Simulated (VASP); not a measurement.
## InBi (space group F-43m): computed properties

Method: r2SCAN meta-GGA, VASP's PBE PAW potentials (set 64) (plane waves; VASP).

```yaml
space_group: F-43m (216)
cell: a = b = c = 6.7545 Å, α = β = γ = 90.00°
volume_per_atom: 38.52 Å³/atom
band gap (over mesh and band path): none (metal, semimetal or under 0.01 eV)
density: 6.98 g/cm³
```

```
BiIn
1.0
    0.00000     3.37727     3.37727
    3.37727     0.00000     3.37727
    3.37727     3.37727     0.00000
In Bi
1 1
Direct
  0.00000   0.00000   0.00000
  0.25000   0.25000   0.25000
```

Unless said otherwise, spin-orbit coupling is left out, though it shifts the bands of the heavy elements here.

The structure comes from a computed database's InBi entry (F-43m); this zincblende cell is hypothetical, since real InBi crystallises in a denser, tetragonal PbO-type structure. It was relaxed first. Symmetry was kept, so distortions that lower it aren't found.
